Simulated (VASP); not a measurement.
The input below asks for RPBE GGA with D2 dispersion, VASP's PBE PAW potentials (set 64) (plane waves; VASP).

VASP input:

KPOINTS:
```
Automatic
0
Gamma
 12 12 12
```

File POSCAR:
```
K
1
   -2.6808350000     2.6808350000     2.6808350000
    2.6808350000    -2.6808350000     2.6808350000
    2.6808350000     2.6808350000    -2.6808350000
K
1
Direct
  0.0000000000   0.0000000000   0.0000000000
```

INCAR:
```
SYSTEM=K
PREC=Accurate; ENCUT=300; LREAL=.False.
LASPH=.True.
EDIFF=1E-6; NELM=100; ALGO=Normal
ISMEAR=-1; SIGMA=0.1
GGA=RP; IVDW=10
ISIF=2
LWAVE=.False.; LCHARG=.False.
```

POTCAR, in this order: K_sv (PBE.64 set). Program: vasp_std.

The run wrote:

**stdout**
```
 POSCAR found type information on POSCAR K
 POSCAR found :  1 types and       1 ions
 Reading from existing POTCAR
 Reading from existing POTCAR

 -----------------------------------------------------------------------------
|                                                                             |
|               ----> ADVICE to this user running VASP <----                  |
|                                                                             |
|     You enforced a specific xc type in the INCAR file but a different       |
|     type was found in the POTCAR file.                                      |
|     I HOPE YOU KNOW WHAT YOU ARE DOING!                                     |
|                                                                             |
 -----------------------------------------------------------------------------

 -----------------------------------------------------------------------------
|                                                                             |
|     EEEEEEE  RRRRRR   RRRRRR   OOOOOOO  RRRRRR      ###     ###     ###     |
|     E        R     R  R     R  O     O  R     R     ###     ###     ###     |
|     E        R     R  R     R  O     O  R     R     ###     ###     ###     |
|     EEEEE    RRRRRR   RRRRRR   O     O  RRRRRR       #       #       #      |
|     E        R   R    R   R    O     O  R   R                               |
|     E        R    R   R    R   O     O  R    R      ###     ###     ###     |
|     EEEEEEE  R     R  R     R  OOOOOOO  R     R     ###     ###     ###     |
|                                                                             |
|     vdw_forces_G: ERROR unsupported xc-functional:                          |
|      please define parameter VDW_S6 for this functional                     |
|                                                                             |
|       ---->  I REFUSE TO CONTINUE WITH THIS SICK JOB ... BYE!!! <----       |
|                                                                             |
 -----------------------------------------------------------------------------
```

VASP stops with an error: vdw_forces_G: ERROR unsupported xc-functional: please define parameter VDW_S6 for this functional ----> I REFUSE TO CONTINUE WITH THIS SICK JOB ... BYE!!! <----

The structure comes from a computed database's K entry; how it stands against other phases isn't given here. The cell was not relaxed at this level. The run is one of a series of settings (GGA = RP, IVDW = 10 against the base run), some of them coarse on purpose.
